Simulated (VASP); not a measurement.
Calculation: PBE GGA, VASP's PBE PAW potentials (set 64) (plane waves; VASP).

The input files of a VASP run:

**INCAR**
```
ALGO=Normal
EDIFF=1E-7
ENCUT=480
GGA=PE
ISIF=2
ISMEAR=1
LASPH=T
LCHARG=F
LMAXMIX=4
LREAL=F
LWAVE=F
NELM=100
PREC=Accurate
SIGMA=0.1
SYSTEM=Y
```

File POSCAR:
```
Y
1
    1.8283887461    -3.1668624820    -0.0137129156
    1.8283887461     3.1668624820    -0.0137129156
   -0.0423285715     0.0000000000     5.6438095355
Y
2
Direct
  0.3333330000   0.6666670000   0.2500000000
  0.6666670000   0.3333330000   0.7500000000
```

File KPOINTS:
```
kpoints
0
gamma
 10 10 6
0 0 0
```

POTCAR, in this order: Y_sv (PBE.64 set). Program: vasp_std.

What VASP printed:

### OUTCAR
```
 ion  position               nearest neighbor table
   1  0.333  0.667  0.250-   2 3.50   2 3.50   2 3.52   2 3.52   2 3.55   2 3.55
   2  0.667  0.333  0.750-   1 3.50   1 3.50   1 3.52   1 3.52   1 3.55   1 3.55
  LATTYP: Found a base centered monoclinic cell.
 ALAT       =     3.6568803376
 B/A-ratio  =     1.7320022476
 C/A-ratio  =     1.5433833608
 COS(beta)  =    -0.0149991563
 Subroutine PRICEL returns:
 Original cell was already a primitive cell.
 Subroutine GETGRP returns: Found  4 space group operations
The static configuration has the point symmetry S_2 .
 The point group associated with its full space group is C_2h.
The dynamic configuration has the point symmetry S_2 .
 Subroutine INISYM returns: Found  4 space group operations
 Subroutine IBZKPT returns following result:
 Found    172 irreducible k-points:

 Following reciprocal coordinates:
            Coordinates               Weight
  0.000000  0.000000  0.000000      1.000000
  0.100000 -0.000000  0.000000      4.000000
  0.200000 -0.000000  0.000000      4.000000
  0.300000  0.000000 -0.000000      4.000000
  0.400000 -0.000000  0.000000      4.000000
  0.500000 -0.000000  0.000000      2.000000
  0.100000  0.100000  0.000000      2.000000
  0.200000  0.100000 -0.000000      4.000000
  0.300000  0.100000  0.000000      4.000000
  0.400000  0.100000 -0.000000      4.000000
  0.500000  0.100000 -0.000000      4.000000
 -0.400000  0.100000  0.000000      4.000000
 -0.300000  0.100000  0.000000      4.000000
 -0.200000  0.100000 -0.000000      4.000000
 -0.100000  0.100000  0.000000      2.000000
  0.200000  0.200000  0.000000      2.000000
  0.300000  0.200000 -0.000000      4.000000
  0.400000  0.200000 -0.000000      4.000000
  0.500000  0.200000  0.000000      4.000000
 -0.400000  0.200000  0.000000      4.000000
 -0.300000  0.200000  0.000000      4.000000
 -0.200000  0.200000  0.000000      2.000000
  0.300000  0.300000 -0.000000      2.000000
  0.400000  0.300000 -0.000000      4.000000
  0.500000  0.300000  0.000000      4.000000
 -0.400000  0.300000 -0.000000      4.000000
 -0.300000  0.300000  0.000000      2.000000
  0.400000  0.400000  0.000000      2.000000
  0.500000  0.400000 -0.000000      4.000000
 -0.400000  0.400000  0.000000      2.000000
  0.500000  0.500000 -0.000000      1.000000
  0.000000  0.000000  0.166667      2.000000
  0.100000  0.000000  0.166667      4.000000
  0.200000  0.000000  0.166667      4.000000
  0.300000  0.000000  0.166667      4.000000
  0.400000 -0.000000  0.166667      4.000000
  0.500000 -0.000000  0.166667      4.000000
 -0.400000  0.000000  0.166667      4.000000
 -0.300000 -0.000000  0.166667      4.000000
 -0.200000  0.000000  0.166667      4.000000
   k-points           NKPTS =    172   k-points in BZ     NKDIM =    172   number of bands    NBANDS=     15
   number of dos      NEDOS =    301   number of ions     NIONS =      2
   total plane-waves  NPLWV =  31360
   dimension x,y,z NGX =    28 NGY =   28 NGZ =   40
   dimension x,y,z NGXF=    56 NGYF=   56 NGZF=   80
   ions per type =               2
   PREC   = accura    normal or accurate (medium, high low for compatibility)
   ISTART =      0    job   : 0-new  1-cont  2-samecut
   ICHARG =      2    charge: 1-file 2-atom 10-const
   ISPIN  =      1    spin polarized calculation?
   LNONCOLLINEAR =      F non collinear calculations
   LSORBIT =      F    spin-orbit coupling
   INIWAV =      1    electr: 0-lowe 1-rand  2-diag
   ENCUT  =  480.0 eV  35.28 Ry    5.94 a.u.   6.53  6.53 10.08*2*pi/ulx,y,z
   NELM   =    100;   NELMIN=  2; NELMDL= -5     # of ELM steps
...
```

OSZICAR:
```
       N       E                     dE             d eps       ncg     rms          rms(c)
DAV:   1     0.857258953467E+02    0.85726E+02   -0.11239E+04  5176   0.132E+03
DAV:   2    -0.590997067519E+01   -0.91636E+02   -0.90632E+02  6429   0.277E+02
DAV:   3    -0.131269181537E+02   -0.72169E+01   -0.71603E+01  9874   0.470E+01
DAV:   4    -0.132585978155E+02   -0.13168E+00   -0.13163E+00  5744   0.729E+00
DAV:   5    -0.132621617123E+02   -0.35639E-02   -0.35638E-02  7606   0.908E-01    0.327E+01
DAV:   6    -0.129354897641E+02    0.32667E+00   -0.43616E-01  5167   0.476E+00    0.204E+01
DAV:   7    -0.128818180673E+02    0.53672E-01   -0.86139E-01  6502   0.617E+00    0.190E+00
DAV:   8    -0.128717624662E+02    0.10056E-01   -0.17873E-01  6217   0.275E+00    0.148E+00
DAV:   9    -0.128705598018E+02    0.12027E-02   -0.43825E-03  7487   0.468E-01    0.466E-01
DAV:  10    -0.128708023911E+02   -0.24259E-03   -0.25402E-03  5363   0.530E-01    0.472E-01
DAV:  11    -0.128706776356E+02    0.12476E-03   -0.24168E-04  5954   0.162E-01    0.520E-02
DAV:  12    -0.128706722938E+02    0.53418E-05   -0.34966E-05  6011   0.581E-02    0.176E-02
DAV:  13    -0.128706740009E+02   -0.17071E-05   -0.50448E-06  5902   0.226E-02    0.675E-04
DAV:  14    -0.128706740835E+02   -0.82571E-07   -0.14103E-07  5444   0.246E-03
   1 F= -.12870674E+02 E0= -.12871852E+02  d E =0.353281E-02
```

File OUTCAR:
```
------------------------ aborting loop because EDIFF is reached ----------------------------------------
  FORCE on cell =-STRESS in cart. coord.  units (eV):
  Direction    XX          YY          ZZ          XY          YZ          ZX
  --------------------------------------------------------------------------------------
  Total        0.0074014      0.0057359      0.0132229      0.0000000      0.0000000      0.1761725
  in kB        0.1814478      0.1406178      0.3241629      0.0000000      0.0000000      4.3188988
  external PRESSURE =       0.2154095 kB  Pullay stress =       0.0000000 kB
  volume of cell :       65.35
      direct lattice vectors                 reciprocal lattice vectors
     1.828388746 -3.166862482 -0.013712916     0.273480204 -0.157884974  0.002051102
     1.828388746  3.166862482 -0.013712916     0.273480204  0.157884974  0.002051102
    -0.042328572  0.000000000  5.643809535     0.001328964  0.000000000  0.177195252
 POSITION                                       TOTAL-FORCE (eV/Angst)
 -----------------------------------------------------------------------------------
      1.81781      1.05562      1.39724        -0.000000     -0.001568     -0.000000
      1.79664     -1.05562      4.21914         0.000000      0.001568      0.000000
 -----------------------------------------------------------------------------------
    total drift:                                0.000000      0.000000      0.000000
  FREE ENERGIE OF THE ION-ELECTRON SYSTEM (eV)
  ---------------------------------------------------
  free  energy   TOTEN  =       -12.8706740835 eV

  energy  without entropy=      -12.8742068969  energy(sigma->0) =      -12.87185169
```
(Selected blocks of OUTCAR.)

The compound is Y in the hcp structure. This cell was strained or had an atom moved on purpose.
